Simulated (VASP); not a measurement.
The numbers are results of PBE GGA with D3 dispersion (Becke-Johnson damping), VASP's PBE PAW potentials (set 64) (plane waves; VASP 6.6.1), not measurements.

VASP input:

### KPOINTS
```
kpoints
0
Gamma
 10 10 10
```

**POSCAR**
```
HgTe
1
    0.0000000000     3.2751788678     3.2751788678
    3.2751788678     0.0000000000     3.2751788678
    3.2751788678     3.2751788678     0.0000000000
Hg Te
1 1
Direct
  0.0000000000   0.0000000000   0.0000000000
  0.2500000000   0.2500000000   0.2500000000
```

### INCAR
```
ALGO = Normal
EDIFF = 1E-7
ENCUT = 520
GGA = PE
ISIF = 2
ISMEAR = 1
IVDW = 12
LASPH = .TRUE.
LCHARG = .FALSE.
LMAXMIX = 6
LREAL = .FALSE.
LWAVE = .FALSE.
NELM = 100
PREC = Accurate
SIGMA = 0.1
SYSTEM = HgTe
```

POTCAR, in this order: Hg Te (PBE.64 set). Program: vasp_std.

The run wrote:

File OSZICAR:
```
       N       E                     dE             d eps       ncg     rms          rms(c)
DAV:   1     0.108744132115E+03    0.10874E+03   -0.80134E+03  1222   0.119E+03
DAV:   2     0.728277097606E+00   -0.10802E+03   -0.10229E+03  1312   0.267E+02
DAV:   3    -0.379229536469E+01   -0.45206E+01   -0.44966E+01  1532   0.568E+01
DAV:   4    -0.383855599128E+01   -0.46261E-01   -0.46243E-01  1652   0.520E+00
DAV:   5    -0.383872261158E+01   -0.16662E-03   -0.16662E-03  1517   0.288E-01    0.728E+00
DAV:   6    -0.363915491043E+01    0.19957E+00   -0.49112E-01  1412   0.102E+01    0.580E+00
DAV:   7    -0.363303151687E+01    0.61234E-02   -0.10672E-01  1367   0.255E+00    0.217E+00
DAV:   8    -0.363234133262E+01    0.69018E-03   -0.10827E-02  1267   0.140E+00    0.580E-01
DAV:   9    -0.363237758204E+01   -0.36249E-04   -0.83261E-04  1472   0.361E-01    0.130E-01
DAV:  10    -0.363240806313E+01   -0.30481E-04   -0.95001E-05  1360   0.976E-02    0.531E-02
DAV:  11    -0.363242350391E+01   -0.15441E-04   -0.38360E-05  1312   0.541E-02    0.350E-02
DAV:  12    -0.363242174735E+01    0.17566E-05   -0.48225E-06  1452   0.209E-02    0.183E-02
DAV:  13    -0.363242167984E+01    0.67511E-07   -0.45469E-07  1352   0.426E-03
   1 F= -.43200360E+01 E0= -.43201087E+01  d E =0.218127E-03
```

**OUTCAR**
```
------------------------ aborting loop because EDIFF is reached ----------------------------------------
 Edisp (eV)   -0.68761
  FORCE on cell =-STRESS in cart. coord.  units (eV):
  Direction    XX          YY          ZZ          XY          YZ          ZX
  --------------------------------------------------------------------------------------
  Total      -0.01451    -0.01451    -0.01451     0.00000     0.00000     0.00000
  in kB      -0.33091    -0.33091    -0.33091     0.00000     0.00000     0.00000
  external pressure =       -0.33 kB  Pullay stress =        0.00 kB
  volume of cell :       70.26
      direct lattice vectors                 reciprocal lattice vectors
     0.000000000  3.275178868  3.275178868    -0.152663418  0.152663418  0.152663418
     3.275178868  0.000000000  3.275178868     0.152663418 -0.152663418  0.152663418
     3.275178868  3.275178868  0.000000000     0.152663418  0.152663418 -0.152663418
 POSITION                                       TOTAL-FORCE (eV/Angst)
 -----------------------------------------------------------------------------------
      0.00000      0.00000      0.00000        -0.000000     -0.000000     -0.000000
      1.63759      1.63759      1.63759         0.000000      0.000000      0.000000
 -----------------------------------------------------------------------------------
    total drift:                               -0.000000     -0.000000     -0.000000
  FREE ENERGIE OF THE ION-ELECTRON SYSTEM (eV)
  ---------------------------------------------------
  free  energy   TOTEN  =        -4.3200359674 eV

  energy  without entropy=       -4.3202540944  energy(sigma->0) =       -4.32010868
```
(Selected blocks of OUTCAR.)

**OUTCAR**
```
 val. band max:        2.5775634359   @ k =   0.1000   0.0000   0.0000

 cond. band min:       2.6833189201   @ k =   0.0000   0.0000   0.0000


 Fermi energy:         2.6738044008

 k-point     1 :       0.0000    0.0000    0.0000
  band No.  band energies     occupation
      1      -9.0253      2.00000
      2      -4.4449      2.00000
      3      -4.4449      2.00000
      4      -4.4449      2.00000
      5      -3.9620      2.00000
      6      -3.9620      2.00000
      7       1.8631      2.00000
      8       2.6833      0.83977
      9       2.6833      0.83977
     10       2.6833      0.83977
     11       6.9841      0.00000
     12       6.9841      0.00000
     13       6.9841      0.00000

 k-point     2 :       0.1000    0.0000    0.0000
  band No.  band energies     occupation
      1      -8.9794      2.00000
      2      -4.4320      2.00000
      3      -4.4320      2.00000
      4      -4.4267      2.00000
      5      -3.9633      2.00000
      6      -3.9633      2.00000
      7       1.1094      2.00000
      8       2.5776      2.04155
      9       2.5776      2.04155
     10       3.1766     -0.00000
     11       6.8828      0.00000
     12       7.1298      0.00000
     13       7.1298      0.00000

 k-point     3 :       0.2000    0.0000    0.0000
  band No.  band energies     occupation
      1      -8.8552      2.00000
      2      -4.3999      2.00000
      3      -4.3999      2.00000
      4      -4.3559      2.00000
      5      -3.9643      2.00000
      6      -3.9643      2.00000
      7      -0.0258      2.00000
      8       2.3258      2.00001
      9       2.3258      2.00001
     10       3.5096     -0.00000
     11       7.1798      0.00000
     12       7.4442      0.00000
     13       7.4442      0.00000

 k-point     4 :       0.3000    0.0000    0.0000
  band No.  band energies     occupation
      1      -8.6938      2.00000
      2      -4.3643      2.00000
      3      -4.3643      2.00000
...
```

Unless said otherwise, spin-orbit coupling is left out, though it shifts the bands of the heavy elements here.

The compound is HgTe in the zinc blende structure. It was relaxed first. It has no gap in this run: the threefold level at Γ is partly filled, and valence and conduction bands meet there. The distance between the printed "val. band max" and "cond. band min" comes from the spacing of the k-mesh and isn't a band gap.
